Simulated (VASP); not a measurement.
Computed with PBEsol GGA, VASP's PBE PAW potentials (set 64) (plane waves; VASP).

VASP input:

File KPOINTS:
```
Automatic mesh
0
Gamma
11 11 11
0 0 0
```

INCAR:
```
ALGO = Normal
EDIFF = 1E-6
EDIFFG = -0.02
ENCUT = 620
GGA = PS
IBRION = 2
ISIF = 3
ISMEAR = 0
LASPH = T
LCHARG = F
LREAL = F
LWAVE = F
NELM = 100
NSW = 40
PREC = Accurate
PSTRESS = 50
SIGMA = 0.05
SYSTEM = MgO
```

File POSCAR:
```
MgO
1.0
  0.0000000000   2.0833480560   2.0833480560
  2.0833480560   0.0000000000   2.0833480560
  2.0833480560   2.0833480560   0.0000000000
Mg O
1 1
Cart
  0.0000000000   0.0000000000   0.0000000000
  2.0833480560   2.0833480560   2.0833480560
```

POTCAR, in this order: Mg O (PBE.64 set). Program: vasp_std.

Q: Predict the energy per atom (σ→0, without the pV term), band gap (on the k-mesh).

A: 
```
Item                                       Value
------------------------  ----------------------
energy per atom (σ→0)     -603.3 kJ/mol of atoms
band gap (on the k-mesh)                 4.96 eV
```

**OSZICAR**
```
...
DAV:   5    -0.138994236621E+02   -0.46824E-06   -0.46824E-06  1232   0.153E-02    0.670E+00
DAV:   6    -0.125441365694E+02    0.13553E+01   -0.85507E+00   896   0.207E+01    0.219E+00
DAV:   7    -0.125197271737E+02    0.24409E-01   -0.33726E-02   936   0.245E+00    0.127E+00
DAV:   8    -0.125065702922E+02    0.13157E-01   -0.18957E-02   912   0.215E+00    0.138E-01
DAV:   9    -0.125064913847E+02    0.78907E-04   -0.33393E-04  1336   0.167E-01    0.670E-02
DAV:  10    -0.125065310031E+02   -0.39618E-04   -0.44272E-05   936   0.788E-02    0.356E-03
DAV:  11    -0.125065308773E+02    0.12585E-06   -0.12976E-06   928   0.861E-03
   1 F= -.11942147E+02 E0= -.11942147E+02  d E =-.119421E+02
```

The F and E0 on OSZICAR's last line include the pV term of the external pressure: they are the enthalpy of the cell, not its energy.

The structure was generated: MgO was put into the rock salt type (Fm-3m), its known phase. It was relaxed first under an external pressure of 5 GPa.
